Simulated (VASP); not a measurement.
Here is the system:

```yaml
crystal:
  lattice:
    - [1.26269, -2.18705, 0.00000]
    - [1.26269, 2.18705, 0.00000]
    - [0.00000, 0.00000, 4.17824]
  atoms:
    - { symbol: B, position: [0.66667, 0.33333, 0.50030] }
    - { symbol: B, position: [0.33333, 0.66667, 0.00030] }
    - { symbol: N, position: [0.66667, 0.33333, 0.87470] }
    - { symbol: N, position: [0.33333, 0.66667, 0.37470] }
```

All values below come from LDA (Ceperley-Alder, Perdew-Zunger), VASP's LDA PAW potentials (set 64) (plane waves; VASP). Run with 600 eV cut-off, 18×18×8 Γ-centred mesh, Gaussian smearing of 0.050 eV, potentials B N.

Each row applies one change to this cell, which was relaxed at other settings and keeps the small stress of the first row; at a fixed cut-off the stress holds a Pulay part, so it need not integrate to ΔE exactly. Stress is in GPa, positive when the cell is compressed; gaps are those on the k-mesh, and 0.00 means metallic.

```json
[
 {"change": "none", "ΔE (meV/atom)": "0.0", "σxx": "-0.31", "σyy": "-0.31", "σzz": "-0.22", "largest shear component, with its sign (GPa)": "0.00", "gap (eV)": "4.91"},
 {"change": "biaxial strain of +0.5 % in the xy plane with the ions relaxed", "ΔE (meV/atom)": "1.0", "σxx": "-5.84", "σyy": "-5.84", "σzz": "-0.85", "largest shear component, with its sign (GPa)": "0.00", "gap (eV)": "4.95"},
 {"change": "biaxial strain of -0.5 % in the xy plane with the ions relaxed", "ΔE (meV/atom)": "1.1", "σxx": "5.50", "σyy": "5.50", "σzz": "0.44", "largest shear component, with its sign (GPa)": "0.00", "gap (eV)": "4.86"},
 {"change": "biaxial strain of +1.0 % in the xy plane with the ions relaxed", "ΔE (meV/atom)": "3.9", "σxx": "-11.11", "σyy": "-11.11", "σzz": "-1.47", "largest shear component, with its sign (GPa)": "0.00", "gap (eV)": "4.99"},
 {"change": "biaxial strain of -1.0 % in the xy plane with the ions relaxed", "ΔE (meV/atom)": "(withheld)", "σxx": "(withheld)", "σyy": "(withheld)", "σzz": "(withheld)", "largest shear component, with its sign (GPa)": "(withheld)", "gap (eV)": "(withheld)"},
 {"change": "biaxial strain of +1.5 % in the xy plane with the ions relaxed", "ΔE (meV/atom)": "8.7", "σxx": "-16.14", "σyy": "-16.14", "σzz": "-2.06", "largest shear component, with its sign (GPa)": "0.00", "gap (eV)": "5.03"},
 {"change": "biaxial strain of -1.5 % in the xy plane with the ions relaxed", "ΔE (meV/atom)": "9.7", "σxx": "17.93", "σyy": "17.93", "σzz": "1.83", "largest shear component, with its sign (GPa)": "0.00", "gap (eV)": "4.75"},
 {"change": "biaxial strain of +2.0 % in the xy plane with the ions relaxed", "ΔE (meV/atom)": "15.4", "σxx": "-20.93", "σyy": "-20.93", "σzz": "-2.64", "largest shear component, with its sign (GPa)": "0.00", "gap (eV)": "5.07"},
 {"change": "biaxial strain of -2.0 % in the xy plane with the ions relaxed", "ΔE (meV/atom)": "17.4", "σxx": "24.58", "σyy": "24.58", "σzz": "2.56", "largest shear component, with its sign (GPa)": "0.00", "gap (eV)": "4.69"},
 {"change": "biaxial strain of +2.5 % in the xy plane with the ions relaxed", "ΔE (meV/atom)": "23.8", "σxx": "-25.48", "σyy": "-25.48", "σzz": "-3.19", "largest shear component, with its sign (GPa)": "0.00", "gap (eV)": "5.10"},
 {"change": "biaxial strain of -2.5 % in the xy plane with the ions relaxed", "ΔE (meV/atom)": "27.4", "σxx": "31.53", "σyy": "31.53", "σzz": "3.32", "largest shear component, with its sign (GPa)": "0.00", "gap (eV)": "4.63"},
 {"change": "biaxial strain of +3.0 % in the xy plane with the ions relaxed", "ΔE (meV/atom)": "33.9", "σxx": "-29.80", "σyy": "-29.80", "σzz": "-3.73", "largest shear component, with its sign (GPa)": "0.00", "gap (eV)": "5.12"},
 {"change": "biaxial strain of -3.0 % in the xy plane with the ions relaxed", "ΔE (meV/atom)": "(withheld)", "σxx": "(withheld)", "σyy": "(withheld)", "σzz": "(withheld)", "largest shear component, with its sign (GPa)": "(withheld)", "gap (eV)": "(withheld)"}
]
```

### Question
Fill in the missing entries.

### Answer

- biaxial strain of -3.0 % in the xy plane with the ions relaxed, ΔE (meV/atom): 39.9
- biaxial strain of -3.0 % in the xy plane with the ions relaxed, σxx: 38.79
- biaxial strain of -3.0 % in the xy plane with the ions relaxed, σyy: 38.79
- biaxial strain of -3.0 % in the xy plane with the ions relaxed, σzz: 4.10
- biaxial strain of -3.0 % in the xy plane with the ions relaxed, largest shear component, with its sign (GPa): 0.00
- biaxial strain of -3.0 % in the xy plane with the ions relaxed, gap (eV): 4.56
- biaxial strain of -1.0 % in the xy plane with the ions relaxed, ΔE (meV/atom): 4.3
- biaxial strain of -1.0 % in the xy plane with the ions relaxed, σxx: 11.57
- biaxial strain of -1.0 % in the xy plane with the ions relaxed, σyy: 11.57
- biaxial strain of -1.0 % in the xy plane with the ions relaxed, σzz: 1.12
- biaxial strain of -1.0 % in the xy plane with the ions relaxed, largest shear component, with its sign (GPa): 0.00
- biaxial strain of -1.0 % in the xy plane with the ions relaxed, gap (eV): 4.81

Failed runs are left out, and for metals the shear rows, which the mesh's noise covers.

The compound is BN in the wurtzite structure, a metastable high-pressure form.
